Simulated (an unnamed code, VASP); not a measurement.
**TmSb in two plane-wave programs**

Aim: how closely do two programs agree when they are given the same cell, functional and k mesh? The cell is taken from a series of VASP runs on this material, whose earlier steps may have relaxed, scaled or displaced it; both programs get it as it stands. Other levels of theory on this material are compared in a session of their own.

Calculated with the unnamed code; plane waves, with VASP 6.6.1 beside it; band structure at LDA, DFT+U.

In doubt: a part-filled 4f shell, where there is one, can sit in one of many states, so energies may not be the lowest and differences between runs may mislead; derivatives with an open 4f shell can jump between states, which bears on forces and vibrations.

### Step 1. The starting structure

The structure is cubic, space group Fm-3m (No. 225). The conventional cell has a = 6.073 Å, b = 6.073 Å, c = 6.073 Å, α = 90.00°, β = 90.00°, γ = 90.00°. Nearest to Tm lie 6 Sb at 3.04 Å. Sb has 6 Tm at 3.04 Å nearest. Farther neighbours are not listed.

### Step 2. The unnamed code: band structure, LDA, DFT+U

The unnamed code runs on its default PAW (the set named soft_2) files.

With cell and atoms fixed, the geometry can't cause a difference; cores, projectors, grids and the points listed under the comparison can.

The input, input.yaml:

```yaml
crystal:
  lattice:
    - [0.0, 3.0364002567, 3.0364002567]
    - [3.0364002567, 0.0, 3.0364002567]
    - [3.0364002567, 3.0364002567, 0.0]
  atoms:
    - { symbol: Tm, position: [0.5, 0.5, 0.5], spin: 1.537 }
    - { symbol: Sb, position: [0.0, 0.0, 0.0], spin: 0.025 }
hamiltonian:
  xc: lda
  pseudopotentials: { kind: paw }
  hubbard: { sites: [{ species: Tm, l: f, u_eff: 7.0 }] }
magnetization:
  spin_polarized: true
kpoints:
  mp_grid: { grid: [6, 6, 6] }
  band_path:
    path:
      - [0.0, 0.0, 0.0]
      - [0.16667, 0.0, 0.16667]
      - [0.33333, 0.0, 0.33333]
      - [0.5, 0.0, 0.5]
      - [0.5, 0.08333, 0.58333]
      - [0.5, 0.18333, 0.68333]
      - [0.5, 0.25, 0.75]
      - [0.45, 0.3, 0.75]
      - [0.40833, 0.34167, 0.75]
      - [0.35, 0.35, 0.7]
      - [0.225, 0.225, 0.45]
      - [0.075, 0.075, 0.15]
      - [0.03333, 0.03333, 0.03333]
      - [0.23333, 0.23333, 0.23333]
      - [0.4, 0.4, 0.4]
      - [0.51667, 0.46667, 0.51667]
      - [0.55833, 0.38333, 0.55833]
      - [0.60833, 0.28333, 0.60833]
      - [0.60833, 0.25, 0.64167]
      - [0.55833, 0.25, 0.69167]
      - [0.51667, 0.25, 0.73333]
      - [0.5, 0.3, 0.7]
      - [0.5, 0.38333, 0.61667]
      - [0.5, 0.48333, 0.51667]
      - [0.475, 0.475, 0.55]
      - [0.425, 0.425, 0.65]
      - [0.38333, 0.38333, 0.73333]
      - [0.59167, 0.18333, 0.59167]
      - [0.55, 0.1, 0.55]
      - [0.5, 0.0, 0.5]
    npoints: 1
scf:
  occupations: { method: gaussian, width: 0.05 }
  n_extra_bands: 9
output:
  forces: true
  stress: true
  eigenvalues: true
```

Launch:

```
dft run input.yaml --threads 2 --pin off --max-ram 4608MiB --backend cpu --events-out ev --progress --plain --runs-dir out
```

Numbers of over 12 decimals in the logs are rounded to 6 here.

Output:

```text
Tm: projections on atomic orbitals take those of the free atom [Kr 4d10] 4f13 5s2 5p6 5d0 6s2, of charge +0.00 (hamiltonian.pseudopotentials.projection_atoms); the dataset's partial waves leave at most 2.0e-4 of an orbital's norm unspanned inside its sphere
Sb: projections on atomic orbitals take those of the free atom [Kr] 4d10 5s2 5p3, of charge +0.00 (hamiltonian.pseudopotentials.projection_atoms); the dataset's partial waves leave at most 3.6e-6 of an orbital's norm unspanned inside its sphere
scf.n_extra_bands = 9 over 19 filled bands (N_el = 38.0): the run solves 28 bands
Engine: dft, aarch64-unknown-linux-gnu
Pseudopotentials: kind: paw
Pseudopotential: Tm, paw, valence charge 23, recommended cutoff 420 eV (normal), Tm.paw
Pseudopotential: Sb, paw, valence charge 15, recommended cutoff 420 eV (normal), Sb.paw
Functional definition: SPW92
  exchange = slater_x
  correlation = pw_c
Crystal: 2 atoms, lattice volume = 55.990 Å³
Basis set: ecut = 420 eV, 1067 PW (Γ)
Bands: 28, of which v1, the nominal top of the filled ones, is band 19 counted from 1 (18 counted from 0)
Symmetry: 48 space group operations
Space group: Fm-3m (ITA 225), of the structure as read, at distance tolerance 3.8e-5 Å
Magnetic group: BNS 225.116 (UNI 1618), of the structure as read, at distance tolerance 3.8e-5 Å
k-points: 16 of 216
Non-local potential: Tm, projectors of the file, l = 0: 3, l = 1: 2, l = 2: 2, l = 3: 3
Non-local potential: Sb, projectors of the file, l = 0: 2, l = 1: 2, l = 2: 2, l = 3: 2
PAW form: soft (Blöchl's): semilocal exchange-correlation on the pseudo side does not see the compensation charge
PAW frozen core: Tm, regenerated for the run's functional, and the local potential with it (the file was generated under x = pbe(κ = 0.804, μ = 0.219515), c = pbe(β = 0.066725))
PAW frozen core: Sb, regenerated for the run's functional, and the local potential with it (the file was generated under x = pbe(κ = 0.804, μ = 0.219515), c = pbe(β = 0.066725))
PAW one-centre angular grid: Tm, 590 points (default); XC on 64 Gauss nodes
PAW one-centre angular grid: Sb, 590 points (default); XC on 64 Gauss nodes
Initial density: superposition of atomic densities (chi_scale 0.1, normalization cell, long waves kept (reshape's long-wave potential 0.00 eV rms))
Starting moments: Σ|m| = 0.025 μB on 1 of 2 sites
Initial wavefunctions: pseudopotential atomic-orbital guess
Functional: x = slater, c = lda
SCF iter   1: F=—  HF=-19018.409302 eV  |F-HF|=—  |Δ(HF+E_count)|=         —  Δρ=3.43e-2 (↑3.43e-2 ↓2.01e-2)  dr2=7.88e-1  dr2_m=1.62e-1  M=1.749 μB ∫|m|=1.764 μB  β_m=0.30  ethr=3.10e-3  ⟨swp⟩=5.8  Hψ=3737  notcnv=0  defer=6
preconditioner: auto → none  [insulator: Δε(μ)=0.123 eV  Ē_g=19.442 eV  σ=0.050 eV  W_gap=0.60  n_scr=14 (ndim 8)  ℏωp=29.8 eV  f_vac=0.000  D(μ)=0.31/eV (n_scr^D=0)  ε∞_Penn≈3.3]
SCF iter   2: F=—  HF=-19018.169002 eV  |F-HF|=—  |Δ(HF+E_count)|=   2.40e-1  Δρ=2.21e-2 (↑2.21e-2 ↓1.11e-2)  dr2=2.38e-1  dr2_m=2.56e-2  M=1.843 μB ∫|m|=1.843 μB  β_m=0.42  ethr=2.07e-3  ⟨swp⟩=2.7  Hψ=1938  notcnv=0  defer=1
SCF iter   3: F=—  HF=-19018.478177 eV  |F-HF|=—  |Δ(HF+E_count)|=   3.09e-1  Δρ=7.70e-3 (↑7.70e-3 ↓4.73e-3)  dr2=2.47e-2  dr2_m=5.44e-3  M=1.850 μB ∫|m|=1.851 μB  β_m=0.50  ethr=6.25e-4  ⟨swp⟩=2.3  Hψ=1773  notcnv=0
SCF iter   4: F=—  HF=-19018.527720 eV  |F-HF|=—  |Δ(HF+E_count)|=   4.95e-2  Δρ=1.03e-2 (↑5.35e-3 ↓1.03e-2)  dr2=7.36e-2  dr2_m=3.35e-3  M=1.889 μB ∫|m|=1.893 μB  β_m=0.52  ethr=6.49e-5  ⟨swp⟩=2.9  Hψ=2352  notcnv=0
SCF iter   5: F=—  HF=-19018.553931 eV  |F-HF|=—  |Δ(HF+E_count)|=   2.62e-2  Δρ=1.06e-2 (↑9.37e-4 ↓1.06e-2)  dr2=4.03e-2  dr2_m=1.63e-2  M=1.927 μB ∫|m|=1.936 μB  β_m=0.45  ethr=6.49e-5  ⟨swp⟩=2.7  Hψ=1907  notcnv=0
SCF iter   6: F=—  HF=-19018.557816 eV  |F-HF|=—  |Δ(HF+E_count)|=   3.89e-3  Δρ=4.22e-3 (↑9.10e-4 ↓4.22e-3)  dr2=4.79e-3  dr2_m=2.63e-3  M=1.964 μB ∫|m|=1.971 μB  β_m=0.67  ethr=6.49e-5  ⟨swp⟩=2.9  Hψ=2195  notcnv=0
SCF iter   7: F=—  HF=-19018.557606 eV  |F-HF|=—  |Δ(HF+E_count)|=   2.10e-4  Δρ=5.54e-3 (↑4.69e-4 ↓5.54e-3)  dr2=1.21e-2  dr2_m=4.43e-3  M=1.979 μB ∫|m|=1.989 μB  β_m=0.65  ethr=1.26e-5  ⟨swp⟩=3.0  Hψ=2464  notcnv=0
SCF iter   8: F=—  HF=-19018.563596 eV  |F-HF|=—  |Δ(HF+E_count)|=   5.99e-3  Δρ=3.01e-3 (↑2.18e-4 ↓3.01e-3)  dr2=3.46e-3  dr2_m=1.28e-3  M=1.963 μB ∫|m|=1.973 μB  β_m=0.83  ethr=1.26e-5  ⟨swp⟩=2.0  Hψ=1981  notcnv=0
SCF iter   9: F=—  HF=-19018.567849 eV  |F-HF|=—  |Δ(HF+E_count)|=   4.25e-3  Δρ=1.01e-3 (↑8.31e-5 ↓1.01e-3)  dr2=3.88e-4  dr2_m=1.44e-4  M=1.949 μB ∫|m|=1.959 μB  β_m=0.91  ethr=9.11e-6  ⟨swp⟩=2.0  Hψ=1801  notcnv=0
SCF iter  10: F=—  HF=-19018.570038 eV  |F-HF|=—  |Δ(HF+E_count)|=   2.19e-3  Δρ=6.85e-4 (↑5.99e-5 ↓6.85e-4)  dr2=1.89e-4  dr2_m=6.14e-5  M=1.940 μB ∫|m|=1.951 μB  β_m=0.96  ethr=1.02e-6  ⟨swp⟩=2.1  Hψ=1558  notcnv=0
[...]
Initial density: handed on by an earlier stage of this run
Starting moments: Σ|m| = 0.025 μB on 1 of 2 sites; this step starts from the density that it was given
SCF iter   1: F=—  HF=-19018.940932 eV  |F-HF|=—  |Δ(HF+E_count)|=         —  Δρ=1.61e-2 (↑2.07e-3 ↓1.61e-2)  dr2=3.07e-2  dr2_m=3.68e-2  M=1.155 μB ∫|m|=1.172 μB  ethr=2.63e-6  ⟨swp⟩=9.7  Hψ=6051  notcnv=0  defer=30
iteration 1: the SCF starts in the orbital order of the open f shells that the search before it chose, by its bands or by converging an SCF in each of two, with that order's moments; the next order that was found lies 324 meV higher
preconditioner: auto → Kerker (q_TF=auto, 2.558 Å⁻¹)  [metal: Δε(μ)=0.048 eV  Ē_g=18.620 eV  σ=0.050 eV  W_gap=0.46  n_scr=14 (ndim 8)  ℏωp=29.8 eV  f_vac=0.000  D(μ)=2.71/eV (n_scr^D=26)]
spin=Collinear: Kerker preconditioning applied to the charge; magnetization (m = ρ↑ − ρ↓) channel mixes plain (no charge-response kernel on spin).
SCF iter   2: F=—  HF=-19018.986805 eV  |F-HF|=—  |Δ(HF+E_count)|=   4.59e-2  Δρ=1.18e-2 (↑7.07e-3 ↓1.18e-2)  dr2=1.59e-1  dr2_m=3.02e-3  M=1.115 μB ∫|m|=1.136 μB  β_m=0.30  ethr=2.63e-6  ⟨swp⟩=4.8  Hψ=3173  notcnv=0
SCF iter   3: F=—  HF=-19018.952783 eV  |F-HF|=—  |Δ(HF+E_count)|=   3.40e-2  Δρ=3.48e-3 (↑1.76e-3 ↓3.48e-3)  dr2=6.64e-3  dr2_m=4.60e-4  M=1.168 μB ∫|m|=1.185 μB  β_m=0.26  ethr=2.63e-6  ⟨swp⟩=4.4  Hψ=3029  notcnv=0  defer=32
SCF iter   4: F=—  HF=-19018.947152 eV  |F-HF|=—  |Δ(HF+E_count)|=   5.63e-3  Δρ=1.35e-3 (↑1.09e-3 ↓1.35e-3)  dr2=5.92e-3  dr2_m=2.10e-5  M=1.157 μB ∫|m|=1.176 μB  β_m=0.51  ethr=2.63e-6  ⟨swp⟩=3.0  Hψ=2089  notcnv=0  defer=67
SCF iter   5: F=—  HF=-19018.945645 eV  |F-HF|=—  |Δ(HF+E_count)|=   1.51e-3  Δρ=2.17e-3 (↑7.67e-4 ↓2.17e-3)  dr2=2.54e-3  dr2_m=2.67e-4  M=1.175 μB ∫|m|=1.192 μB  β_m=0.75  ethr=2.63e-6  ⟨swp⟩=2.8  Hψ=1665  notcnv=0  defer=67
SCF iter   6: F=—  HF=-19018.945848 eV  |F-HF|=—  |Δ(HF+E_count)|=   2.03e-4  Δρ=1.51e-3 (↑6.30e-4 ↓1.51e-3)  dr2=1.55e-3  dr2_m=1.07e-4  M=1.175 μB ∫|m|=1.192 μB  β_m=0.88  ethr=2.63e-6  ⟨swp⟩=2.0  Hψ=1342  notcnv=0  defer=67
SCF iter   7: F=—  HF=-19018.945661 eV  |F-HF|=—  |Δ(HF+E_count)|=   1.87e-4  Δρ=1.17e-4 (↑5.24e-5 ↓1.17e-4)  dr2=1.37e-5  dr2_m=2.41e-6  M=1.174 μB ∫|m|=1.191 μB  β_m=0.92  ethr=2.63e-6  ⟨swp⟩=2.0  Hψ=1430  notcnv=0  defer=67
SCF iter   8: F=—  HF=-19018.945662 eV  |F-HF|=—  |Δ(HF+E_count)|=   9.87e-7  Δρ=1.49e-4 (↑4.37e-5 ↓1.49e-4)  dr2=1.90e-5  dr2_m=1.65e-6  M=1.175 μB ∫|m|=1.192 μB  β_m=0.92  ethr=3.61e-8  ⟨swp⟩=2.2  Hψ=1346  notcnv=0  defer=67
SCF iter   9: F=—  HF=-19018.945660 eV  |F-HF|=—  |Δ(HF+E_count)|=   2.27e-6  Δρ=6.33e-5 (↑2.53e-5 ↓6.33e-5)  dr2=3.76e-6  dr2_m=2.03e-7  M=1.175 μB ∫|m|=1.192 μB  β_m=0.95  ethr=3.61e-8  ⟨swp⟩=1.2  Hψ=831  notcnv=0  defer=67
SCF iter  10: F=-19018.945659 eV  HF=-19018.945659 eV  |F-HF|=7.02e-9  |Δ(HF+E_count)|=   3.84e-7  Δρ=4.78e-6 (↑3.67e-6 ↓4.78e-6)  dr2=1.90e-8  dr2_m=5.37e-9  M=1.176 μB ∫|m|=1.193 μB  ethr=2.63e-10  ⟨swp⟩=9.5  Hψ=5461  notcnv=0
SCF 1 converged in 10 iterations: F = -19018.945659 eV  dr2 = 1.90e-8
  greatest PAW one-centre occupation: 0.998 electrons in one spin orbital (limit 2), on the Tm atom at site 0 (counted from 0), in its partial waves of l = 0
NSCF: frozen V_eff on 30 k-points
SCF converged after 29 iterations (19 of them in the search for the orbital order of the open f shells)
Magnetization: 1.1757 μB (19.5878 up, 18.4122 down)
Absolute magnetization: 1.1805 μB (∫|ρ↑−ρ↓|, with the PAW one-centre terms)
Spin contamination: 0.0053 ħ² per cell (⟨S²⟩ above its minimum at these occupations)
Per-site moments (μB) at R_I (Å): [(1.075873, 1.252515), (0.044321, 1.252515)]
Free energy (F): -19018.945659 eV
Harris-Foulkes:  -19018.945659 eV  (|F-HF|=7.02e-9)
Internal energy: -19018.942946 eV  (E = F + TS)
E sigma→0 (E₀):  -19018.944302 eV
Entropy (-TS):   -0.002714 eV (-1.357 meV/atom)
Fermi energy:    10.672128 eV
--- Per-component energies (eV) ---
  E_band       = -141.308634
  E_kinetic    = 563.293038
  E_local      = -7729.924264  (includes V_loc(G=0)·N_el)
  E_nonlocal   = 1889.397964
  E_hartree    = 3325.855965
  E_xc         = -302.656865
  E_vxc        = -292.615225  (∫ρ·V_xc dr)
  E_hubbard    = 0.420313  (on-site DFT+U / exact-exchange correction)
  E_vhub       = -44.233185  (the Hubbard potential's part of the band-sum identity)
  E_paw        = -11777.903910  (= ΣΔE_a)
  E_vpaw       = -1178.933217  (= ΣTr[D̂ρ^β])
  E_aug_tail   = 0.000001  (compensation charges beyond the density's cutoff)
  E_ewald      = -4990.011784
  E_core_change = 2.586597  (= ΣΔE_core)
  E_smearing   = -0.002714  (= −TS)
  E_closure    = -0.000000  (closes the sum)
  Σ components = -19018.945659   (vs F -19018.945659, Δ=0.00e0)
--- Forces (eV/Å), atoms counted from 1 ---
  atom   1  Tm     0.00000000    -0.00000000     0.00000000
  atom   2  Sb    -0.00000000     0.00000000     0.00000000
  max |Σ_I F_I| component: 1.19e-28 eV/Å
--- Stress (GPa, compression-positive) ---
        1.419500       0.000000      -0.000000
        0.000000       1.419500      -0.000000
        0.000000       0.000000       1.419500
  P = ⅓ Tr σ = 1.4195 GPa (14.195 kbar)
--- Band table (eV; the first three rows and the last of 32) ---
  k-point 0 ↑: bands = [... 15 lower, 8.6404, 8.6404, 12.4793, 12.4793, 12.4793, 13.5565, 13.5565, 13.5565, ... 5 higher]
  k-point 1 ↑: bands = [... 15 lower, 8.6426, 8.6426, 10.5260, 11.4351, 11.4351, 13.9329, 14.0691, 14.0691, ... 5 higher]
  k-point 2 ↑: bands = [... 15 lower, 8.7242, 8.7242, 8.9681, 10.3581, 10.3581, 14.3508, 15.1307, 15.1307, ... 5 higher]
  k-point 15 ↓: bands = [... 15 lower, 9.5580, 9.5793, 9.8497, 9.9682, 13.7092, 15.0925, 16.2042, 16.3203, ... 5 higher]
Occupation matrices written to <dir>
```

The job ended after 37 s (2 threads of Arm Neoverse V2, shared host; peak memory 0.38 GiB; 66 s of CPU time).

Reading the cycles: dr2 is the Hartree energy of the density residual (eV), the measure of convergence; HF is the Harris–Foulkes estimate of the energy, which meets the free energy F at convergence.

(Continued in part 2 of 2.)

[Lines on the potential files, build, host, timing and source positions are cut from VASP's logs without a mark.]

[Logs are printed without paths, hosts, clocks, repeated set-up lines and the standing remarks that a program may print on its own settings, such as how far it seeks lower states.]

[Hosts, paths, dates, database ids (printed as entryN), source tags and the programs' standing remarks are cut or masked in the printed files.]
